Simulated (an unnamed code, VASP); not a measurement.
# SnSe2: VASP beside the unnamed code

One calculation is typed for both programs; each brings its own data sets. How far apart do they land? Of the first pair: The structure shown is the start of the unnamed-code relaxation below; VASP solves that cell, so the two are compared at the walk's first step.

Calculated with the unnamed code; plane waves, with VASP 6.6.1 beside it; PBE with D3(BJ).

## 1. The starting structure

It takes space group P-3m1 (No. 164, trigonal). Conventional cell: a = 3.830 Å, b = 3.830 Å, c = 6.140 Å, α = 90.00°, β = 90.00°, γ = 120.00°. Se has 3 Sn at 2.72 Å nearest. Sn has 6 Se at 2.72 Å nearest. Farther neighbours and most contacts between anions are not listed.

## 2. The unnamed code: relaxation, PBE with D3(BJ)

The unnamed code runs on its default PAW (the set named soft_2) files.

The two programs are compared at the cell with which this relaxation starts, whose forces are those of its first step.

Contents of input.yaml:

```yaml
crystal:
  lattice:
    - [3.83, 0.0, 0.0]
    - [-1.915, 3.3168772965, 0.0]
    - [0.0, 0.0, 6.14]
  atoms:
    - { symbol: Se, position: [0.3333333333, 0.6666666667, 0.0] }
    - { symbol: Sn, position: [0.0, 0.0, 0.2589576547] }
    - { symbol: Se, position: [0.6666666667, 0.3333333333, 0.5179153094] }
kpoints:
  mp_grid: { grid: [8, 8, 4] }
scf:
  occupations: { method: fixed }
  max_iter: 120
hamiltonian:
  xc: pbe
  dispersion: d3bj
output: {}
relax:
  f_tol: 0.01
  max_steps: 40
  cell: { fix: [a, b, angles] }
```

Command:

```
$ dft run input.yaml --threads 4 --pin off --max-ram 10240MiB --backend cpu --events-out ev --progress --plain --runs-dir out
```

Numbers of over 12 decimals in the logs are rounded to 6 here.

The log of the run:

```text
Engine: dft, x86_64-unknown-linux-gnu
Pseudopotentials: kind: paw
Pseudopotential: Se, paw, valence charge 16, recommended cutoff 420 eV (normal), Se.paw
Pseudopotential: Sn, paw, valence charge 14, recommended cutoff 420 eV (normal), Sn.paw
Functional definition: PBE
  parameter kappa = 0.804
  parameter beta = 0.066725
  exchange = pbe_x(kappa = kappa, mu = beta*pi^2/3)
  correlation = pbe_c(beta = beta)
Crystal: 3 atoms, lattice volume = 78.000 Å³
Basis set: ecut = 420 eV, 1545 PW (Γ), exchange–correlation on 54×54×90 points (8 copies of the dense FFT grid, shifted against one another)
Bands: 28, of which v1, the nominal top of the filled ones, is band 23 counted from 1 (22 counted from 0)
Symmetry: 12 space group operations
Space group: P-3m1 (ITA 164), of the structure as read, at distance tolerance 4.3e-5 Å
k-points: 35 of 256
Non-local potential: Se, projectors of the file, l = 0: 2, l = 1: 2, l = 2: 3, l = 3: 1
Non-local potential: Sn, projectors of the file, l = 0: 2, l = 1: 2, l = 2: 2, l = 3: 2
PAW form: soft (Blöchl's): semilocal exchange-correlation on the pseudo side does not see the compensation charge
PAW one-centre angular grid: Se, 590 points (default); XC on 64 Gauss nodes
PAW one-centre angular grid: Sn, 590 points (default); XC on 64 Gauss nodes
Initial density: superposition of atomic densities (neutral atoms: chi_scale 0, normalization atom), corrected by the library's trained network
Initial wavefunctions: pseudopotential atomic-orbital guess
Functional: x = pbe(κ = 0.804, μ = 0.219515), c = pbe(β = 0.066725)
SCF iter   1: F=—  HF=-16964.418307 eV  |F-HF|=—  |Δ(HF+E_count)|=         —  Δρ=1.56e-3  dr2=2.60e-3  ethr=1.77e-3  ⟨swp⟩=5.0  Hψ=3567  notcnv=0  defer=101
preconditioner: auto → Resta (q_TF=auto, 2.498 Å⁻¹)  ε∞=2.8  [insulator: Δε(μ)=0.730 eV  Ē_g=16.033 eV  n_scr=22 (ndim 8)  ℏωp=21.4 eV  f_vac=0.060  ε∞_Penn≈2.8]
SCF iter   2: F=—  HF=-16964.417150 eV  |F-HF|=—  |Δ(HF+E_count)|=   1.16e-3  Δρ=7.01e-4  dr2=2.43e-4  ethr=5.65e-6  ⟨swp⟩=2.2  Hψ=2077  notcnv=0  defer=105
SCF iter   3: F=—  HF=-16964.417251 eV  |F-HF|=—  |Δ(HF+E_count)|=   1.00e-4  Δρ=3.41e-4  dr2=5.22e-5  ethr=5.28e-7  ⟨swp⟩=2.0  Hψ=1820  notcnv=0  defer=70
automatic band count: iteration 3 solves 27 bands in place of 28: the levels show a gap, and the empty bands left out lie too high to hold charge; the band table lists the bands solved (type scf.n_extra_bands for more)
SCF iter   4: F=—  HF=-16964.417289 eV  |F-HF|=—  |Δ(HF+E_count)|=   3.82e-5  Δρ=9.42e-5  dr2=4.68e-6  ethr=1.13e-7  ⟨swp⟩=2.0  Hψ=1211  notcnv=0  defer=5
SCF iter   5: F=—  HF=-16964.417293 eV  |F-HF|=—  |Δ(HF+E_count)|=   4.57e-6  Δρ=1.80e-5  dr2=3.06e-7  ethr=1.02e-8  ⟨swp⟩=2.0  Hψ=1224  notcnv=0  defer=12
SCF iter   6: F=-16964.417294 eV  HF=-16964.417294 eV  |F-HF|=3.73e-8  |Δ(HF+E_count)|=   3.69e-7  Δρ=5.78e-6  dr2=3.48e-8  ethr=2.17e-10  ⟨swp⟩=4.6  Hψ=3547  notcnv=0
SCF 1 converged in 6 iterations: F = -16964.417294 eV  dr2 = 3.48e-8
  greatest PAW one-centre occupation: 1.000 electrons in one spin orbital (limit 2), on the Se atom at site 2 (counted from 0), in its partial waves of l = 2
relax step   1: F+E_penalty+E_count = -16964.41729380 eV  Δ(F+E_penalty+E_count) = +0.000e0 eV  max|allowed force component| = 9.650e-2 eV/Å  Δτ_max = 0.0000 Å  P = +0.162 GPa  Ω = 78.000 Å³  fix = [a, b, alpha, beta, gamma]  reactions: a +0.224, b +0.224 GPa  (6 SCF iters, dr2 threshold 1.00e-7 eV, accepted)
[...]
relax step   3: F+E_penalty+E_count = -16964.41991790 eV  Δ(F+E_penalty+E_count) = -2.624e-3 eV  max|allowed force component| = 8.459e-3 eV/Å  Δτ_max = 0.0195 Å  P = -0.018 GPa  Ω = 77.445 Å³  energy of the carried Pulay correction = +1.205e-4 eV  fix = [a, b, alpha, beta, gamma]  reactions: a +0.124, b +0.124 GPa  (9 SCF iters, accepted)
[...]
relax step   4: F+E_penalty+E_count = -16964.42111399 eV  Δ(F+E_penalty+E_count) = -1.196e-3 eV  max|allowed force component| = 1.503e-2 eV/Å  Δτ_max = 0.0175 Å  P = +0.110 GPa  Ω = 76.646 Å³  energy of the carried Pulay correction = +2.955e-4 eV  fix = [a, b, alpha, beta, gamma]  reactions: a +0.236, b +0.236 GPa  (5 SCF iters, dr2 threshold 2.29e-7 eV, accepted)
[...]
relax step   5: F+E_penalty+E_count = -16964.42118912 eV  Δ(F+E_penalty+E_count) = -7.514e-5 eV  max|allowed force component| = 4.237e-3 eV/Å  Δτ_max = 0.0014 Å  P = +0.185 GPa  Ω = 76.511 Å³  energy of the carried Pulay correction = +3.252e-4 eV  fix = [a, b, alpha, beta, gamma]  reactions: a +0.290, b +0.290 GPa  (4 SCF iters, dr2 threshold 5.14e-8 eV, accepted)
[...]
relax step   6: F+E_penalty+E_count = -16964.42088282 eV  Δ(F+E_penalty+E_count) = +3.063e-4 eV  max|allowed force component| = 4.040e-3 eV/Å  Δτ_max = 0.0000 Å  P = +0.183 GPa  Ω = 76.511 Å³  fix = [a, b, alpha, beta, gamma]  reactions: a +0.290, b +0.290 GPa  stress off target by 2.92e-2 GPa on what of the cell is left free  SCF on the basis re-selected at this cell (its energy is not comparable with the rows above)  (6 SCF iters)
basis re-selected at this cell: Δ(F+E_penalty+E_count) = +3.063e-4 eV, ΔP = -0.001 GPa vs the last step (what re-selecting the basis moved, of the pressure what is left beyond the Pulay correction that the steps carried, after the strain that the cell walked since its last selection, with what the two solves' SCF thresholds leave and, on support functions, any second-order correction that the steps lacked; it is no m [...]
SCF converged after 6 iterations
Free energy (F): -16964.420883 eV
Harris-Foulkes:  -16964.420883 eV  (|F-HF|=3.64e-12)
Internal energy: -16964.420883 eV  (E = F + TS)
E sigma→0 (E₀):  -16964.420883 eV
Fermi energy:    8.384840 eV
--- Per-component energies (eV) ---
  E_band       = -850.218775
  E_kinetic    = 424.549742
  E_local      = -5855.633091  (includes V_loc(G=0)·N_el)
  E_nonlocal   = -1222.350022
  E_hartree    = 3009.596995
  E_xc         = -589.776500
  E_vxc        = -291.246456  (∫ρ·V_xc dr)
  E_paw        = -7963.615115  (= ΣΔE_a)
  E_vpaw       = 75.268357  (= ΣTr[D̂ρ^β])
  E_aug_tail   = -0.001209  (compensation charges beyond the density's cutoff)
  E_ewald      = -4766.096438
  E_disp       = -1.095245  (pairwise vdW)
  E_smearing   = -0.000000  (= −TS)
  E_closure    = 0.000000  (closes the sum)
  Σ components = -16964.420883   (vs F -16964.420883, Δ=0.00e0)
--- Forces (eV/Å), atoms counted from 1 ---
  atom   1  Se     0.00000000    -0.00000000     0.00403993
  atom   2  Sn    -0.00000000     0.00000000     0.00000000
  atom   3  Se     0.00000000     0.00000000    -0.00403993
  max |Σ_I F_I| component: 1.05e-30 eV/Å
--- Stress (GPa, compression-positive) ---
        0.289804       0.000000       0.000000
        0.000000       0.289804       0.000000
        0.000000       0.000000      -0.029205
  P = ⅓ Tr σ = 0.1835 GPa (1.835 kbar)
--- Relaxed structure (5 steps of the walk, 4 accepted, 1 SCFs on fresh bases) ---
  F+E_penalty+E_count = -16964.42088282 eV   max|allowed force component| = 4.040e-3 eV/Å   (the final SCF, on the basis selected at the relaxed cell)
  cell:  # Å, volume = 76.5109 Å³
    - [3.830000, 0, 0]
    - [-1.915000, 3.316877, 0]
    - [0, 0, 6.022753]
  atoms:
    - { symbol: Se, position: [0.333333, 0.666667, -0.00625257] }
    - { symbol: Sn, position: [0, 0, 0.2589576547] }
    - { symbol: Se, position: [0.666667, 0.333333, 0.524168] }
```

Elapsed: 3.9 s, on 4 threads of Intel Xeon Platinum 8488C (Sapphire Rapids), shared host; peak memory 0.49 GiB.

## 3. VASP: single point, PBE with D3(BJ), start cell, pair 1

The same cell, functional and mesh now go to VASP, with its own data sets.

Lines of VASP's logs that name or quote its potential files are left out.

Contents of INCAR:

```
SYSTEM = SnSe2
PREC = Accurate
ENCUT = 400
EDIFF = 1E-06
NELM = 120
ISMEAR = 0
SIGMA = 0.01
LREAL = .FALSE.
ALGO = Normal
GGA = PE
IVDW = 12
NBANDS = 19
LORBIT = 11
LWAVE = .FALSE.
LCHARG = .FALSE.
ISIF = 2
LASPH = .TRUE.
GGA_COMPAT = .FALSE.
EFERMI = MIDGAP
```

Contents of POSCAR:

```
SnSe2
1.0
    3.8300000000      0.0000000000      0.0000000000
   -1.9150000000      3.3168770000      0.0000000000
    0.0000000000      0.0000000000      6.1400000000
Se Sn
2 1
Direct
    0.3333334338      0.6666668677      0.0000000000
    0.6666667169      0.3333334338      0.5179153094
    0.0000000000      0.0000000000      0.2589576547
```

Contents of KPOINTS:

```
Automatic mesh
0
Gamma
8 8 4
0 0 0
```

PAW data sets: Se and Sn_d (PBE family, release 64).

Command:

```
$ mpirun -np 1 vasp_std
```

The log of the run:

```text
[banner, memory and clock lines left out]
running    1 mpi-ranks, on    1 nodes
 distrk:  each k-point on    1 cores,    1 groups
 distr:  one band on    1 cores,    1 groups

 POSCAR found type information on POSCAR SeSn
 POSCAR found :  2 types and       3 ions
 LDA part: xc-table for (Slater+PW92), standard interpolation
 POSCAR, INCAR and KPOINTS ok, starting setup
 FFT: planning ... GRIDC
 FFT: planning ... GRID_SOFT
 FFT: planning ... GRID
 WAVECAR not read
 entering main loop
       N       E                     dE             d eps       ncg     rms          rms(c)
DAV:   1     0.183795780621E+03    0.18380E+03   -0.11057E+04  1342   0.135E+03
DAV:   2     0.807485316920E+01   -0.17572E+03   -0.17005E+03  1429   0.337E+02
DAV:   3    -0.115144114940E+02   -0.19589E+02   -0.19266E+02  1672   0.108E+02
DAV:   4    -0.120643394352E+02   -0.54993E+00   -0.54923E+00  1540   0.195E+01
DAV:   5    -0.120751981809E+02   -0.10859E-01   -0.10858E-01  1705   0.301E+00    0.493E+00
DAV:   6    -0.118350122372E+02    0.24019E+00   -0.53061E-01  1996   0.758E+00    0.318E+00
DAV:   7    -0.118195783593E+02    0.15434E-01   -0.15088E-01  1500   0.247E+00    0.103E+00
DAV:   8    -0.118196993653E+02   -0.12101E-03   -0.11592E-02  1646   0.102E+00    0.275E-01
DAV:   9    -0.118201861788E+02   -0.48681E-03   -0.15093E-03  1491   0.290E-01    0.845E-02
DAV:  10    -0.118201938199E+02   -0.76411E-05   -0.11926E-04  1708   0.746E-02    0.335E-02
DAV:  11    -0.118202235233E+02   -0.29703E-04   -0.46599E-05  1396   0.392E-02    0.845E-03
DAV:  12    -0.118202235289E+02   -0.56316E-08   -0.23142E-06  1400   0.117E-02
   1 F= -.12892617E+02 E0= -.12892617E+02  d E =0.000000E+00
```

Hardware: 1 MPI rank of Intel Xeon Platinum 8375C at 2.90GHz (Ice Lake), shared host.

From OUTCAR (step 3):

```text
ion  position               nearest neighbor table
   1  0.333  0.667  0.000-   3 2.72   3 2.72   3 2.72
   2  0.667  0.333  0.518-   3 2.72   3 2.72   3 2.72
   3  0.000  0.000  0.259-   2 2.72   1 2.72   1 2.72   2 2.72   2 2.72   1 2.72

  LATTYP: Found a hexagonal cell.
 ALAT       =     3.8300000000
 C/A-ratio  =     1.6031331593

 Subroutine GETGRP returns: Found 12 space group operations
 (whereof  6 operations were pure point group operations)

The static configuration has the point symmetry C_3v.
 The point group associated with its full space group is D_3d.

 Found     35 irreducible k-points:

   k-points           NKPTS =     35   k-points in BZ     NKDIM =     35   number of bands    NBANDS=     19

   dimension x,y,z NGX =    28 NGY =   28 NGZ =   40
   dimension x,y,z NGXF=    56 NGYF=   56 NGZF=   80

   ENCUT  =  400.0 eV  29.40 Ry    5.42 a.u.   6.25  6.25 10.01*2*pi/ulx,y,z

   NELECT =      26.0000    total number of electrons

 k-points in reciprocal lattice and weights: Automatic mesh
   0.00000000  0.00000000  0.00000000       0.004
   0.12500000 -0.00000000  0.00000000       0.023
   0.25000000 -0.00000000  0.00000000       0.023
   0.37500000 -0.00000000  0.00000000       0.023
   0.50000000 -0.00000000  0.00000000       0.012
   0.12500000  0.12500000  0.00000000       0.023
   0.25000000  0.12500000  0.00000000       0.047
   0.37500000  0.12500000  0.00000000       0.047
   0.25000000  0.25000000  0.00000000       0.023
[...]
0.25000000  0.25000000  0.50000000       0.023
   0.37500000  0.25000000  0.50000000       0.023

 average (electrostatic) potential at core
       1 -53.4588       2 -53.4588       3-102.7597

 E-fermi :   4.4432

 k-point     1 :       0.0000    0.0000    0.0000
  band No.  band energies     occupation
    ...
      9       3.5280      2.00000
     10       3.5280      2.00000
     11       3.7522      2.00000
     12       3.7522      2.00000
     13       4.0107      2.00000
     14       5.0111      0.00000
     15       7.1612      0.00000
     16       8.7258      0.00000
     17       8.7258      0.00000
     18      12.1966      0.00000
    ...

 k-point     2 :       0.1250   -0.0000    0.0000
  band No.  band energies     occupation
    ...
      9       2.0971      2.00000
     10       2.9641      2.00000
     11       2.9756      2.00000
     12       4.0021      2.00000
     13       4.0873      2.00000
     14       6.0404      0.00000
     15       7.7825      0.00000
     16       8.4638      0.00000
     17       8.9717      0.00000
     18      11.7300      0.00000
    ...

 k-point     3 :       0.2500   -0.0000    0.0000
  band No.  band energies     occupation
    ...
      9       0.6282      2.00000
     10       1.7769      2.00000
     11       2.2766      2.00000
     12       3.8379      2.00000
     13       4.0027      2.00000
     14       6.0065      0.00000
     15       7.9347      0.00000
     16       9.2998      0.00000
     17       9.5854      0.00000
     18      10.5367      0.00000
    ...

 Edisp (eV)   -1.07239

  Total       0.12404     0.12404     0.04055     0.00000     0.00000     0.00000
  in kB       2.54794     2.54794     0.83292     0.00000     0.00000     0.00000
  external pressure =        1.98 kB  Pullay stress =        0.00 kB

  energy-cutoff  :      400.00
  volume of cell :       78.00
      direct lattice vectors                 reciprocal lattice vectors
     3.830000000  0.000000000  0.000000000     0.261096606  0.150744209  0.000000000
    -1.915000000  3.316877000  0.000000000     0.000000000  0.301488418  0.000000000
     0.000000000  0.000000000  6.140000000     0.000000000  0.000000000  0.162866450

 POSITION                                       TOTAL-FORCE (eV/Angst)
 -----------------------------------------------------------------------------------
     -0.00000      2.21125      0.00000        -0.000000     -0.000000     -0.110351
      1.91500      1.10563      3.18000         0.000000      0.000000      0.110351
      0.00000      0.00000      1.59000        -0.000000     -0.000000     -0.000000
 -----------------------------------------------------------------------------------
    total drift:                                0.000000     -0.000345     -0.000145

  FREE ENERGIE OF THE ION-ELECTRON SYSTEM (eV)
  ---------------------------------------------------
  free  energy   TOTEN  =       -12.8926170925 eV

  energy  without entropy=      -12.8926170925  energy(sigma->0) =      -12.89261709

 total charge
# of ion       s       p       d       tot
------------------------------------------
    1        1.486   2.304   0.027   3.817
    2        1.486   2.304   0.027   3.817
    3        1.063   1.011  10.094  12.168
--------------------------------------------------
tot          4.036   5.619  10.148  19.802

[... 3 further parts left out ...]
```

The run ends at a pressure of 0.20 GPa, with forces up to 0.11 eV/Å.

## 4. Comparison

Known differences besides the potentials themselves: fixed occupations in the unnamed code, narrow Gaussian smearing in VASP; the data sets hold 46 valence electrons in the unnamed code (on its default PAW (the set named soft_2) files) and 26 in VASP; the cutoff is 420 eV in the unnamed code and 400 eV in VASP. Total energies have different zeros and are not compared.

Forces (eV/Å; atoms numbered as in POSCAR):

```
atom       unnamed x, y, z          VASP x, y, z
 Se1  0.000, 0.000, -0.097  0.000, 0.000, -0.110
 Se2   0.000, 0.000, 0.097   0.000, 0.000, 0.110
 Sn3   0.000, 0.000, 0.000   0.000, 0.000, 0.000
```

The forces differ by 6.5 meV/Å r.m.s., which is 12.6 % of the r.m.s. force of 0.052 eV/Å (both taken over all components).

## 5. The unnamed code: relaxation, PBE with D3(BJ)

This run makes the geometry at which the two programs are then compared. The cell compared in this pair holds 76.51 Å³, against 78.00 Å³ for the pair before.

The structure compared here is the end of the unnamed-code relaxation.

This is the run of step 2 again, met here at its other cell.

## 6. VASP: single point, PBE with D3(BJ), cell relaxed in part, pair 2

The same cell, functional and mesh now go to VASP, with its own data sets.

Changes to INCAR since step 3:

```diff
@@ -2,3 +2,3 @@
 PREC = Accurate
-ENCUT = 400
+ENCUT = 500
 EDIFF = 1E-06
```

Contents of POSCAR:

```
SnSe2
1.0
    3.8300000000      0.0000000000      0.0000000000
   -1.9150000000      3.3168772965      0.0000000000
    0.0000000000      0.0000000000      6.0227534789
Se Sn
2 1
Direct
    0.3333333333      0.6666666667      0.9937474312
    0.6666666667      0.3333333333      0.5241678782
    0.0000000000      0.0000000000      0.2589576547
```

KPOINTS is that of step 3.

Command:

```
$ mpirun -np 1 vasp_std
```

The log of the run:

```text
[... set-up lines as in an earlier step ...]
 entering main loop
       N       E                     dE             d eps       ncg     rms          rms(c)
DAV:   1     0.203891810841E+03    0.20389E+03   -0.12305E+04  1348   0.156E+03
DAV:   2     0.114044826868E+02   -0.19249E+03   -0.18699E+03  1393   0.389E+02
DAV:   3    -0.112734095898E+02   -0.22678E+02   -0.22198E+02  1663   0.118E+02
DAV:   4    -0.120352624173E+02   -0.76185E+00   -0.75969E+00  1545   0.224E+01
[...]
DAV:  10    -0.118014416846E+02   -0.69510E-05   -0.11981E-04  1683   0.756E-02    0.331E-02
DAV:  11    -0.118014705568E+02   -0.28872E-04   -0.46134E-05  1381   0.391E-02    0.865E-03
DAV:  12    -0.118014705048E+02    0.51948E-07   -0.22448E-06  1401   0.116E-02
   1 F= -.12896436E+02 E0= -.12896436E+02  d E =0.000000E+00
```

From OUTCAR (step 6):

```text
 Edisp (eV)   -1.09497

  Total       0.17018     0.17018     0.02525     0.00000     0.00000     0.00000
  in kB       3.56360     3.56360     0.52865     0.00000     0.00000     0.00000
  external pressure =        2.55 kB  Pullay stress =        0.00 kB

 POSITION                                       TOTAL-FORCE (eV/Angst)
 -----------------------------------------------------------------------------------
     -0.00000      2.21125      5.98510        -0.000000     -0.000000     -0.009665
      1.91500      1.10563      3.15693        -0.000000     -0.000000      0.009665
      0.00000      0.00000      1.55964         0.000000      0.000000     -0.000000
 -----------------------------------------------------------------------------------
    total drift:                                0.000000      0.000000      0.000040

  FREE ENERGIE OF THE ION-ELECTRON SYSTEM (eV)
  ---------------------------------------------------
  free  energy   TOTEN  =       -12.8964363887 eV

  energy  without entropy=      -12.8964363887  energy(sigma->0) =      -12.89643639

[... 1 part as in an earlier step ...]

[... 2 further parts left out ...]
[key lines of the parts left out:]
E-fermi :   4.7092
```

The run ends at a pressure of 0.26 GPa, with forces up to 0.0097 eV/Å.

## 7. Comparison

What differs besides the data sets and the points named for the pairs above, as far as they apply: the data sets hold 46 valence electrons in the unnamed code (on its default PAW (the set named soft_2) files) and 26 in VASP; the cutoff is 420 eV in the unnamed code and 500 eV in VASP; the unnamed code's pressure holds a Pulay correction, VASP's none. Total energies have different zeros and are not compared.

The two programs side by side:

```
              quantity  unnamed  VASP  difference
        pressure (GPa)    0.18   0.26       -0.07
gap on the k mesh (eV)   0.605  0.600      +0.006
```

The largest component of a force difference here is 14 meV/Å. A gap on the mesh is an upper bound, since the band edges may lie between its points.

## 8. Results

```json
{
  "r.m.s. force difference (single point, PBE with D3(BJ), start cell, pair 1)": "6.5 meV/Å",
  "difference in gap on the k mesh (single point, PBE with D3(BJ), cell relaxed in part, pair 2)": "0.0059 eV",
  "r.m.s. force difference (single point, PBE with D3(BJ), cell relaxed in part, pair 2)": "6.5 meV/Å"
}
```

In words: The r.m.s. force difference is 6.5 meV/Å (single point, PBE with D3(BJ), start cell, pair 1), within the 12 meV/Å picked in this series as the mark of a large difference. The data sets hold unlike numbers of valence electrons (46 in the unnamed code and 26 in VASP), so part of the differences may come from the potentials. Such differences can come from data sets, numerical settings and the points named under the comparisons, not from the functional's error against experiment.

[Lines on the potential files, build, host, timing and source positions are cut from VASP's logs without a mark.]

[Logs are printed without paths, hosts, clocks, repeated set-up lines and the standing remarks that a program may print on its own settings, such as how far it seeks lower states.]

[Hosts, paths, dates, database ids (printed as entryN), source tags and the programs' standing remarks are cut or masked in the printed files.]

[VASP runs that did not converge can be left out without a line of their own.]
